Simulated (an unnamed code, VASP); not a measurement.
# Ti2CClO (Ti2CCl2 MXene under Ti2CO2 MXene, AA): VASP beside the unnamed code, part 2 of 2

One calculation is typed for both programs; each brings its own data sets. How far apart do they land? The structure shown is the start of the unnamed-code relaxation below; VASP solves that cell, so the two are compared at the walk's first step.

VASP 6.6.1 and the unnamed code.

So far: The structure; the unnamed code: relaxation, PBE with D3(BJ).

### 3. VASP: single point, PBE with D3(BJ), start cell

Level of this step: PBE with D3(BJ), zero-moment start; plane waves and PAW (Cl, Ti_sv, C, O) (VASP).

The same cell, functional, mesh and smearing now go to VASP, with its own data sets.

Lines of VASP's logs that name or quote its potential files are left out.

File INCAR:

```
SYSTEM = Ti2CClO
PREC = Accurate
ENCUT = 520
EDIFF = 1E-06
NELM = 200
ISMEAR = -1
SIGMA = 0.05
LREAL = .FALSE.
ALGO = Normal
GGA = PE
IVDW = 12
NBANDS = 56
ISPIN = 2
MAGMOM = -0 0 0 0 -0 -0 -0 0 0 -0
LASPH = .TRUE.
LMAXMIX = 4
LORBIT = 11
LWAVE = .FALSE.
LCHARG = .FALSE.
ISIF = 2
LDIPOL = .TRUE.
IDIPOL = 3
DIPOL = 0.5 0.5 0.505
LVHAR = .TRUE.
GGA_COMPAT = .FALSE.
NELMDL = -8
KPAR = 2
```

File POSCAR:

```
Ti2CClO
1.0
    3.1002400000      0.0000000000      0.0000000000
   -1.5501200000      2.6848870000      0.0000000000
    0.0000000000      0.0000000000     57.9646720000
Cl Ti C O
2 4 2 2
Direct
    0.3333332092      0.6666664184      0.3838544968
    0.6666665425      0.3333330851      0.4842882920
    0.6666665425      0.3333330851      0.4129676435
    0.3333332092      0.6666664184      0.4551751453
    0.6666665425      0.3333330851      0.5549909780
    0.3333332092      0.6666664184      0.5971984798
    0.9999998759      0.9999997517      0.4340713944
    0.9999998759      0.9999997517      0.5760947289
    0.3333332092      0.6666664184      0.5360439545
    0.6666665425      0.3333330851      0.6161455032
```

File KPOINTS:

```
Automatic mesh
0
Gamma
12 12 1
0 0 0
```

The projector-augmented-wave data sets are Cl, Ti_sv, C and O (PBE family, release 64).

On the command line:

```bash
mpirun -np 2 vasp_std
```

Numbers of over 12 decimals in the logs are rounded to 6 here.

Log:

```text
[banner, memory and clock lines left out]
running    2 mpi-ranks, on    1 nodes
 distrk:  each k-point on    1 cores,    2 groups
 distr:  one band on    1 cores,    1 groups

 POSCAR found type information on POSCAR ClTiC O
 POSCAR found :  4 types and      10 ions
 LDA part: xc-table for (Slater+PW92), standard interpolation
|                                                                             |
|           W    W    AA    RRRRR   N    N  II  N    N   GGGG   !!!           |
|           W    W   A  A   R    R  NN   N  II  NN   N  G    G  !!!           |
|           W    W  A    A  R    R  N N  N  II  N N  N  G       !!!           |
|           W WW W  AAAAAA  RRRRR   N  N N  II  N  N N  G  GGG   !            |
|           WW  WW  A    A  R   R   N   NN  II  N   NN  G    G                |
|           W    W  A    A  R    R  N    N  II  N    N   GGGG   !!!           |
|                                                                             |
|     One of the lattice vectors is very long (>50 A), but AMIN is rather     |
|     large. This can spoil convergence since charge sloshing might occur     |
|     along the long lattice vector. If problems with convergence are         |
|     observed, try to decrease AMIN to a smaller value (e.g. 0.01).          |
|     Note: This warning only applies if the self-consistency cycle is        |
|     used.                                                                   |
|                                                                             |

 POSCAR, INCAR and KPOINTS ok, starting setup
 FFT: planning ... GRIDC
 FFT: planning ... GRID_SOFT
 FFT: planning ... GRID
 WAVECAR not read
 entering main loop
       N       E                     dE             d eps       ncg     rms          rms(c)
DAV:   1     0.964553509100E+03    0.96455E+03   -0.39797E+04  4976   0.129E+03
DAV:   2     0.590731636057E+02   -0.90548E+03   -0.87210E+03  5080   0.391E+02
DAV:   3    -0.867761034569E+02   -0.14585E+03   -0.14255E+03  6088   0.150E+02
DAV:   4    -0.101922526653E+03   -0.15146E+02   -0.15107E+02  6576   0.445E+01
DAV:   5    -0.103262432522E+03   -0.13399E+01   -0.13396E+01  6552   0.112E+01
DAV:   6    -0.103307215471E+03   -0.44783E-01   -0.44782E-01  6512   0.238E+00
DAV:   7    -0.103309241182E+03   -0.20257E-02   -0.20257E-02  6400   0.397E-01
DAV:   8    -0.103309276778E+03   -0.35595E-04   -0.35595E-04  6544   0.682E-02    0.352E+01
DAV:   9    -0.119846963071E+03   -0.16538E+02   -0.18116E+02  6128   0.760E+01    0.571E+01
DAV:  10    -0.749165815273E+03   -0.62932E+03   -0.69856E+03  7296   0.121E+02    0.108E+02
DAV:  11    -0.194442699872E+03    0.55472E+03   -0.39546E+02  5920   0.978E+01    0.716E+01
DAV:  12    -0.848607710894E+02    0.10958E+03   -0.24582E+02  5640   0.374E+01    0.299E+01
DAV:  13    -0.940485208382E+02   -0.91877E+01   -0.13445E+02  5312   0.319E+01    0.207E+01
DAV:  14    -0.923146327034E+02    0.17339E+01   -0.36522E+01  6160   0.278E+01    0.186E+01
[...]
DAV:  79    -0.794476139128E+02   -0.65570E-05   -0.64917E-08  2480   0.133E-03    0.545E-03
DAV:  80    -0.794476181997E+02   -0.42869E-05   -0.60170E-08  2512   0.142E-03    0.456E-03
DAV:  81    -0.794476265661E+02   -0.83664E-05   -0.20629E-07  2824   0.156E-03    0.286E-03
DAV:  82    -0.794476348263E+02   -0.82602E-05   -0.16133E-07  2616   0.156E-03    0.100E-03
DAV:  83    -0.794476390445E+02   -0.42182E-05   -0.84177E-08  2496   0.132E-03    0.421E-04
DAV:  84    -0.794476373137E+02    0.17308E-05   -0.28493E-08  2368   0.966E-04    0.325E-04
DAV:  85    -0.794476390771E+02   -0.17634E-05   -0.86811E-09  2368   0.398E-04    0.209E-04
DAV:  86    -0.794476395559E+02   -0.47884E-06   -0.20459E-09  2288   0.286E-04
   1 F= -.82393041E+02 E0= -.82382740E+02  d E =-.206013E-01  mag=    -0.0002
```

From OUTCAR (step 3):

```text
ion  position               nearest neighbor table
   1  0.333  0.667  0.384-   3 2.46   3 2.46   3 2.46
   2  0.667  0.333  0.484-   4 2.46   4 2.46   4 2.46
   3  0.667  0.333  0.413-   7 2.17   7 2.17   7 2.17   1 2.46   1 2.46   1 2.46
   4  0.333  0.667  0.455-   7 2.17   7 2.17   7 2.17   2 2.46   2 2.46   2 2.46
   5  0.667  0.333  0.555-   9 2.10   9 2.10   9 2.10   8 2.17   8 2.17   8 2.17
   6  0.333  0.667  0.597-  10 2.10  10 2.10  10 2.10   8 2.17   8 2.17   8 2.17
   7  1.000  1.000  0.434-   4 2.17   3 2.17   4 2.17   3 2.17   3 2.17   4 2.17
   8  1.000  1.000  0.576-   6 2.17   5 2.17   6 2.17   5 2.17   5 2.17   6 2.17
   9  0.333  0.667  0.536-   5 2.10   5 2.10   5 2.10
  10  0.667  0.333  0.616-   6 2.10   6 2.10   6 2.10

  LATTYP: Found a hexagonal cell.
 ALAT       =     3.1002400000
 C/A-ratio  =    18.6968337935

 Subroutine GETGRP returns: Found  6 space group operations
 (whereof  6 operations were pure point group operations)

The static configuration has the point symmetry C_3v.

 Found     19 irreducible k-points:

   k-points           NKPTS =     19   k-points in BZ     NKDIM =     19   number of bands    NBANDS=     56

   dimension x,y,z NGX =    24 NGY =   24 NGZ =  432
   dimension x,y,z NGXF=    48 NGYF=   48 NGZF=  864

   ENCUT  =  520.0 eV  38.22 Ry    6.18 a.u.   5.76  5.76107.78*2*pi/ulx,y,z

   NELECT =      82.0000    total number of electrons

 k-points in reciprocal lattice and weights: Automatic mesh
   0.00000000  0.00000000  0.00000000       0.007
   0.08333333  0.00000000  0.00000000       0.042
   0.16666667  0.00000000  0.00000000       0.042
   0.25000000  0.00000000  0.00000000       0.042
   0.33333333  0.00000000  0.00000000       0.042
   0.41666667  0.00000000  0.00000000       0.042
   0.50000000  0.00000000  0.00000000       0.021
   0.08333333  0.08333333  0.00000000       0.042
   0.16666667  0.08333333  0.00000000       0.083
[...]
0.33333333  0.25000000  0.00000000       0.083
   0.33333333  0.33333333  0.00000000       0.014

 dipolmoment           0.000000      0.000000      0.145265 electrons x Angstroem

 average (electrostatic) potential at core
       1 -99.5768       2 -99.2707       3 -83.8176       4 -83.8228       5 -83.9636
       6 -83.8882       7 -56.7165       8 -56.0894       9 -77.2955      10 -77.1525

 E-fermi :  -2.2579

 spin component 1
 k-point     1 :       0.0000    0.0000    0.0000
  band No.  band energies     occupation
    ...
     37      -3.9295      1.00000
     38      -3.0839      1.00000
     39      -2.6377      0.99950
     40      -2.6377      0.99950
     41      -2.5925      0.99876
     42      -2.1773      0.16654
     43      -2.1773      0.16654
     44      -1.6834      0.00001
     45      -1.6834      0.00001
     46      -0.9555      0.00000
    ...

 k-point     2 :       0.0833    0.0000    0.0000
  band No.  band energies     occupation
    ...
     37      -4.0820      1.00000
     38      -3.2320      1.00000
     39      -2.9907      1.00000
     40      -2.9681      1.00000
     41      -2.5425      0.99664
     42      -2.2012      0.24346
     43      -2.0406      0.01281
     44      -1.5717      0.00000
     45      -1.3785      0.00000
     46      -0.9728      0.00000
    ...

 k-point     3 :       0.1667    0.0000    0.0000
  band No.  band energies     occupation
    ...
     37      -4.3545      1.00000
     38      -4.2447      1.00000
     39      -3.4536      1.00000
     40      -3.0376      1.00000
     41      -2.8407      0.99999
     42      -2.0001      0.00574
     43      -1.7235      0.00002
     44      -1.7116      0.00002
     45      -1.0434      0.00000
     46      -1.0104      0.00000
    ...

 k-point     4 :       0.2500    0.0000    0.0000
  band No.  band energies     occupation
    ...
     37      -4.6323      1.00000
     38      -4.5246      1.00000
     39      -3.7888      1.00000
     40      -3.4008      1.00000
     41      -3.3216      1.00000
     42      -1.9271      0.00134
     43      -1.6132      0.00000
     44      -1.3024      0.00000
     45      -1.0044      0.00000
     46      -0.7618      0.00000
    ...

 k-point     5 :       0.3333    0.0000    0.0000
  band No.  band energies     occupation
    ...
     37      -4.7311      1.00000
     38      -4.5711      1.00000
     39      -3.9005      1.00000
     40      -3.7670      1.00000
     41      -3.6903      1.00000
     42      -2.1276      0.06879
     43      -1.2197      0.00000
     44      -0.8402      0.00000
     45      -0.8166      0.00000
     46      -0.5139      0.00000
    ...

 k-point     6 :       0.4167    0.0000    0.0000
  band No.  band energies     occupation
    ...
     38      -4.5705      1.00000
     39      -4.0529      1.00000
     40      -3.8647      1.00000
     41      -3.7450      1.00000
     42      -2.2617      0.51934
     43      -1.1157      0.00000
     44      -0.4563      0.00000
     45      -0.4460      0.00000
     46      -0.3459      0.00000
     47      -0.2946      0.00000
    ...

 Edisp (eV)   -2.94540

  Total      -5.13981    -5.13982    -8.79015     0.00000    -0.00000     0.00000
  in kB     -17.06763   -17.06764   -29.18920     0.00000    -0.00000     0.00000
  external pressure =      -21.11 kB  Pullay stress =        0.00 kB

  energy-cutoff  :      520.00
  volume of cell :      482.49
      direct lattice vectors                 reciprocal lattice vectors
     3.100240000  0.000000000  0.000000000     0.322555673  0.186227577  0.000000000
    -1.550120000  2.684887000  0.000000000     0.000000000  0.372455154  0.000000000
     0.000000000  0.000000000 57.964672000     0.000000000  0.000000000  0.017251887

 POSITION                                       TOTAL-FORCE (eV/Angst)
 -----------------------------------------------------------------------------------
      0.00000      1.78992     22.25000         0.000000     -0.000000     -0.093948
      1.55012      0.89496     28.07161         0.000000      0.000000     -0.092159
      1.55012      0.89496     23.93753        -0.000000      0.000000      1.948798
      0.00000      1.78992     26.38408         0.000000     -0.000000     -1.602564
      1.55012      0.89496     32.16987        -0.000000     -0.000000     -2.923421
      0.00000      1.78992     34.61641        -0.000000      0.000000      3.495878
      1.55012      2.68489     25.16081         0.000000      0.000000     -0.032144
      1.55012      2.68489     33.39314         0.000000      0.000000     -0.187846
      0.00000      1.78992     31.07161         0.000000     -0.000000      2.144567
      1.55012      0.89496     35.71467        -0.000000     -0.000000     -2.657162
 -----------------------------------------------------------------------------------
    total drift:                                0.000001      0.007696      0.002036

  FREE ENERGIE OF THE ION-ELECTRON SYSTEM (eV)
  ---------------------------------------------------
  free  energy   TOTEN  =       -82.3930408912 eV

  energy  without entropy=      -82.3724396281  energy(sigma->0) =      -82.38274026

 vacuum level on the upper side and lower side of the slab         5.016         1.857

 total charge
# of ion       s       p       d       tot
------------------------------------------
    1        1.607   3.562   0.000   5.169
    2        1.612   3.538   0.000   5.150
    3        2.175   6.181   1.955  10.312
    4        2.176   6.185   1.937  10.298
    5        2.190   6.226   1.770  10.186
    6        2.190   6.226   1.766  10.182
    7        0.882   1.508   0.000   2.390
    8        0.888   1.541   0.000   2.429
    9        1.575   3.364   0.000   4.938
   10        1.579   3.340   0.000   4.919
--------------------------------------------------
tot         16.874  41.671   7.429  65.974

 magnetization (x)
# of ion       s       p       d       tot
------------------------------------------
    1        0.000   0.000   0.000   0.000
    2        0.000   0.000   0.000   0.000
    3       -0.000   0.000  -0.000  -0.000
    4       -0.000  -0.000  -0.000  -0.000
    5       -0.000  -0.000  -0.000  -0.000
    6       -0.000  -0.000  -0.000  -0.000
    7        0.000   0.000   0.000   0.000
    8        0.000   0.000   0.000   0.000
    9        0.000   0.000   0.000   0.000
   10        0.000   0.000   0.000   0.000
--------------------------------------------------
tot          0.000   0.000  -0.000   0.000

[... 5 further parts left out ...]
```

This run allows spin, but its moments start at zero, where symmetry between the spins tends to hold them, although Ti can carry a moment.

### 4. Side by side

Known differences besides the potentials themselves: the unnamed code cuts the interaction across the vacuum, VASP repeats the sheet with a dipole correction (LDIPOL); the cutoff is 420 eV in the unnamed code and 520 eV in VASP. Total energies have different zeros and are not compared.

Forces (eV/Å; atoms numbered as in POSCAR):

| atom | unnamed code x, y, z | VASP x, y, z |
| --- | --- | --- |
| Cl1 | 0.000, 0.000, -0.086 | 0.000, 0.000, -0.094 |
| Cl2 | 0.000, 0.000, -0.095 | 0.000, 0.000, -0.092 |
| Ti3 | 0.000, 0.000, 1.961 | 0.000, 0.000, 1.949 |
| Ti4 | 0.000, 0.000, -1.621 | 0.000, 0.000, -1.603 |
| Ti5 | 0.000, 0.000, -2.949 | 0.000, 0.000, -2.923 |
| Ti6 | 0.000, 0.000, 3.518 | 0.000, 0.000, 3.496 |
| C7 | 0.000, 0.000, -0.030 | 0.000, 0.000, -0.032 |
| C8 | 0.000, 0.000, -0.187 | 0.000, 0.000, -0.188 |
| O9 | 0.000, 0.000, 2.190 | 0.000, 0.000, 2.145 |
| O10 | 0.000, 0.000, -2.701 | 0.000, 0.000, -2.657 |

The forces differ by 14 meV/Å r.m.s., which is 1.2 % of the r.m.s. force of 1.138 eV/Å (both taken over all components). Moments aren't recorded for both runs of this pair, so they may hold unlike magnetic states. Where the cell holds vacuum, a pressure given here is an average over it and none of the material.

### 5. What came out

```
r.m.s. force difference (single point, PBE with D3(BJ), start cell) : 1.2 % of the r.m.s. force
```

**Reading.** The r.m.s. force difference is 1.2 % of the r.m.s. force (single point, PBE with D3(BJ), start cell), within the 3 % picked in this series as the mark of a large difference. Such differences can come from data sets, numerical settings and the points named under the comparisons, not from the functional's error against experiment.

[Lines on the potential files, build, host, timing and source positions are cut from VASP's logs without a mark.]

[Logs are printed without paths, hosts, clocks, repeated set-up lines and the standing remarks that a program may print on its own settings, such as how far it seeks lower states.]

[Hosts, paths, dates, database ids (printed as entryN), source tags and the programs' standing remarks are cut or masked in the printed files.]

[VASP runs that did not converge can be left out without a line of their own.]
